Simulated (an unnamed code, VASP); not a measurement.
# H4C9 (armchair C ribbon N=9 H2 edges) in two plane-wave programs, part 3 of 3

Wanted: the spread between two codes on one cell, functional and k mesh. Of the first pair: The structure shown is the start of the unnamed-code relaxation below; VASP solves that cell, so the two are compared at the walk's first step.

VASP 6.6.1 and the unnamed code.

So far. Step 4 (Differences): The forces differ by 8.8 meV/Å r.m.s., which is 0.8 % of the r.m.s. force of 1.122 eV/Å (both taken over all components).

### Step 5. The unnamed code: relaxation, PBE

This run makes the geometry at which the two programs are then compared. The cell compared in this pair holds 677.50 Å³, against 671.01 Å³ for the pair before.

The structure compared here is the end of the unnamed-code relaxation.

This is the run of step 2 again, met here at its other cell.

### Step 6. VASP: single point, PBE, cell relaxed in part, pair 2

The same cell, functional, mesh and smearing now go to VASP, with its own data sets.

File INCAR:

```
SYSTEM = H4C9
PREC = Accurate
ENCUT = 600
EDIFF = 1E-06
NELM = 120
ISMEAR = -1
SIGMA = 0.05
LREAL = .FALSE.
ALGO = Normal
GGA = PE
NBANDS = 60
LORBIT = 11
LWAVE = .FALSE.
LCHARG = .FALSE.
ISIF = 2
LASPH = .TRUE.
GGA_COMPAT = .FALSE.
EFERMI = MIDGAP
KPAR = 4
```

File POSCAR:

```
H4C9
1.0
   17.9810000000      0.0000000000      0.0000000000
    0.0000000000      8.7600000000      0.0000000000
    0.0000000000      0.0000000000      4.3011900547
C H
18 8
Direct
    0.2210754902      0.5000000000      0.9891004589
    0.3628692502      0.5000000000      0.9987692996
    0.5000000000      0.5000000000      0.0013154661
    0.6371307498      0.5000000000      0.9987692996
    0.7789245098      0.5000000000      0.9891004589
    0.2210754902      0.5000000000      0.3442328744
    0.3628692502      0.5000000000      0.3345640337
    0.5000000000      0.5000000000      0.3320178672
    0.6371307498      0.5000000000      0.3345640337
    0.7789245098      0.5000000000      0.3442328744
    0.2952704150      0.5000000000      0.5050830561
    0.4312580716      0.5000000000      0.4999148638
    0.5687419284      0.5000000000      0.4999148638
    0.7047295850      0.5000000000      0.5050830561
    0.2952704150      0.5000000000      0.8282502773
    0.4312580716      0.5000000000      0.8334184695
    0.5687419284      0.5000000000      0.8334184695
    0.7047295850      0.5000000000      0.8282502773
    0.1890601665      0.5991471507      0.4278351515
    0.1890601665      0.4008528493      0.4278351515
    0.8109398335      0.5991471507      0.4278351515
    0.8109398335      0.4008528493      0.4278351515
    0.1890601665      0.5991471507      0.9054981818
    0.1890601665      0.4008528493      0.9054981818
    0.8109398335      0.5991471507      0.9054981818
    0.8109398335      0.4008528493      0.9054981818
```

File KPOINTS:

```
Automatic mesh
0
Gamma
1 1 19
0 0 0
```

PAW data sets: C and H (PBE family, release 64).

The run is started by

```sh
mpirun -np 4 vasp_std
```

The log of the run:

```text
[banner, memory and clock lines left out]
running    4 mpi-ranks, on    1 nodes
[...]
[... a notice as in an earlier step ...]

 LDA part: xc-table for (Slater+PW92), standard interpolation
 POSCAR, INCAR and KPOINTS ok, starting setup
[...]
entering main loop
       N       E                     dE             d eps       ncg     rms          rms(c)
DAV:   1     0.660693303118E+03    0.66069E+03   -0.32802E+04  1200   0.116E+03
DAV:   2    -0.921154336245E+02   -0.75281E+03   -0.70563E+03  1792   0.255E+02
DAV:   3    -0.205765803618E+03   -0.11365E+03   -0.11299E+03  1488   0.103E+02
DAV:   4    -0.209502672927E+03   -0.37369E+01   -0.37256E+01  1576   0.233E+01
[...]
DAV:  21    -0.193741961154E+03   -0.24340E-05   -0.31263E-07   956   0.231E-03    0.728E-04
DAV:  22    -0.193741962273E+03   -0.11196E-05   -0.20584E-07   876   0.148E-03    0.256E-04
DAV:  23    -0.193741962561E+03   -0.28751E-06   -0.32509E-08   904   0.789E-04
   1 F= -.19374196E+03 E0= -.19374196E+03  d E =-.136626E-06
```

Parts of OUTCAR (step 6):

```text
  Total        0.0991365     -0.2321479      0.2255121      0.0000000      0.0000000      0.0000000
  in kB        0.2344431     -0.5489955      0.5333028      0.0000000      0.0000000      0.0000000
  external PRESSURE =       0.0729168 kB  Pullay stress =       0.0000000 kB

 POSITION                                       TOTAL-FORCE (eV/Angst)
 -----------------------------------------------------------------------------------
      3.97516      4.38000      4.25431        -0.002473     -0.000000      0.002129
      6.52475      4.38000      4.29590        -0.005720     -0.000000      0.011375
      8.99050      4.38000      0.00566        -0.000000      0.000000      0.000558
     11.45625      4.38000      4.29590         0.005720      0.000000      0.011375
     14.00584      4.38000      4.25431         0.002473      0.000000      0.002129
      3.97516      4.38000      1.48061        -0.002473     -0.000000     -0.002129
      6.52475      4.38000      1.43902        -0.005720      0.000000     -0.011375
      8.99050      4.38000      1.42807        -0.000000      0.000000     -0.000558
     11.45625      4.38000      1.43902         0.005720      0.000000     -0.011375
     14.00584      4.38000      1.48061         0.002473      0.000000     -0.002129
      5.30926      4.38000      2.17246        -0.007189     -0.000000     -0.015430
      7.75445      4.38000      2.15023         0.005014     -0.000000      0.007263
     10.22655      4.38000      2.15023        -0.005014      0.000000      0.007263
     12.67174      4.38000      2.17246         0.007189      0.000000     -0.015430
[...]
-----------------------------------------------------------------------------------
    total drift:                                0.000000      0.000000     -0.000000

  FREE ENERGIE OF THE ION-ELECTRON SYSTEM (eV)
  ---------------------------------------------------
  free  energy   TOTEN  =      -193.7419625608 eV

  energy  without entropy=     -193.7419624242  energy(sigma->0) =     -193.74196249

[... 1 part as in an earlier step ...]

[... 2 further parts left out ...]
[key lines of the parts left out:]
E-fermi :  -1.2153
```

### Step 7. Side by side

What differs besides the data sets and the points named for the pairs above, as far as they apply: the cutoff is 420 eV in the unnamed code and 600 eV in VASP; the unnamed code's pressure holds a Pulay correction, VASP's none. Total energies have different zeros and are not compared.

Both answers:

| quantity | unnamed code | VASP | difference |
| --- | --- | --- | --- |
| pressure (GPa) | 0.01 | 0.01 | 0.00 |
| gap on the k mesh (eV) | 1.465 | 1.465 | 0.000 |

The largest component of a force difference here is 17 meV/Å. A gap on the mesh is an upper bound, since the band edges may lie between its points.

### Step 8. Summary of results

```json
{
 "r.m.s. force difference (single point, PBE, start cell, pair 1)": "0.78 % of the r.m.s. force",
 "difference in gap on the k mesh (single point, PBE, cell relaxed in part, pair 2)": "-3.0e-4 eV",
 "r.m.s. force difference (single point, PBE, cell relaxed in part, pair 2)": "8.3 meV/Å"
}
```

**Reading.** The r.m.s. force difference is 8.3 meV/Å (single point, PBE, cell relaxed in part, pair 2), within the 12 meV/Å picked in this series as the mark of a large difference. Such differences can come from data sets, numerical settings and the points named under the comparisons, not from the functional's error against experiment.

[Lines on the potential files, build, host, timing and source positions are cut from VASP's logs without a mark.]

[Logs are printed without paths, hosts, clocks, repeated set-up lines and the standing remarks that a program may print on its own settings, such as how far it seeks lower states.]

[Hosts, paths, dates, database ids (printed as entryN), source tags and the programs' standing remarks are cut or masked in the printed files.]

[VASP runs that did not converge can be left out without a line of their own.]
